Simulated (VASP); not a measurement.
Calculation: PBEsol GGA, VASP's PBE PAW potentials (set 64) (plane waves; VASP 6.6.1).

The input files of a VASP run:

### POSCAR
```
PbSe
1
    0.0000000000     2.7666571606     2.7666571606
    2.7666571606     0.0000000000     2.7666571606
    2.7666571606     2.7666571606     0.0000000000
Pb Se
1 1
Direct
  0.0000000000   1.0000000000   0.0000000000
  0.5000000000   0.5000000000   0.5000000000
```

KPOINTS:
```
Automatic mesh
0
Gamma
8 8 8
0 0 0
```

### INCAR
```
# general
SYSTEM  = PbSe
PREC    = Accurate
ENCUT   = 500
LREAL   = .False.
LASPH   = .True.

# electronic loop
EDIFF   = 1E-6
NELM    = 100
ALGO    = Normal
LMAXMIX = 4

# smearing
ISMEAR  = 0
SIGMA   = 0.05

# functional
GGA     = PS

# ions
IBRION  = 2
NSW     = 40
ISIF    = 3
EDIFFG  = -0.02
PSTRESS = 300

# output
LWAVE   = .False.
LCHARG  = .False.
```

POTCAR, in this order: Pb_d Se (PBE.64 set). Program: vasp_std.

Output

File OSZICAR:
```
       N       E                     dE             d eps       ncg     rms          rms(c)
DAV:   1     0.165362927425E+03    0.16536E+03   -0.98773E+03   812   0.155E+03
DAV:   2     0.420196737793E+01   -0.16116E+03   -0.15672E+03   866   0.377E+02
DAV:   3    -0.780682509790E+01   -0.12009E+02   -0.11845E+02  1070   0.107E+02
DAV:   4    -0.804329781279E+01   -0.23647E+00   -0.23640E+00   880   0.164E+01
DAV:   5    -0.805137498362E+01   -0.80772E-02   -0.80771E-02  1166   0.316E+00    0.465E+00
DAV:   6    -0.789919826649E+01    0.15218E+00   -0.28991E-01  1284   0.689E+00    0.289E+00
DAV:   7    -0.788398707254E+01    0.15211E-01   -0.95975E-02  1088   0.253E+00    0.979E-01
DAV:   8    -0.788313497842E+01    0.85209E-03   -0.93835E-03  1076   0.146E+00    0.160E-01
DAV:   9    -0.788312202086E+01    0.12958E-04   -0.56764E-04  1032   0.351E-01    0.786E-02
DAV:  10    -0.788312040546E+01    0.16154E-05   -0.86557E-05  1078   0.125E-01    0.181E-02
DAV:  11    -0.788311944859E+01    0.95687E-06   -0.16020E-05  1136   0.626E-02    0.168E-02
DAV:  12    -0.788311847449E+01    0.97410E-06   -0.14766E-06   768   0.112E-02
   1 F= 0.47493553E-01 E0= 0.47493553E-01  d E =0.474936E-01
```

File OUTCAR:
```
------------------------ aborting loop because EDIFF is reached ----------------------------------------
  FORCE on cell =-STRESS in cart. coord.  units (eV):
  Direction    XX          YY          ZZ          XY          YZ          ZX
  --------------------------------------------------------------------------------------
  Total        7.9113935      7.9113935      7.9113935      0.0000000     -0.0000000      0.0000000
  in kB      299.2730001    299.2730001    299.2730001      0.0000000     -0.0000000      0.0000000
  external PRESSURE =      -0.7269999 kB  Pullay stress =     300.0000000 kB
  volume of cell :       42.35
      direct lattice vectors                 reciprocal lattice vectors
     0.000000000  2.766657161  2.766657161    -0.180723513  0.180723513  0.180723513
     2.766657161  0.000000000  2.766657161     0.180723513 -0.180723513  0.180723513
     2.766657161  2.766657161  0.000000000     0.180723513  0.180723513 -0.180723513
  FREE ENERGIE OF THE ION-ELECTRON SYSTEM (eV)
  ---------------------------------------------------
  free  energy   TOTEN  =        -7.8831184745 eV

  energy  without entropy=       -7.8831184745  energy(sigma->0) =       -7.88311847
  enthalpy is  TOTEN    =         0.0474935531 eV   P V=        7.9306120276

 reached required accuracy - stopping structural energy minimisation
```
(Selected blocks of OUTCAR.)

The compound is PbSe in the rock salt structure. It was relaxed first under an external pressure of 30 GPa. Symmetry holds the rock salt structure here: real PbSe turns into other phases well below this pressure, so this is a hypothetical compressed state.
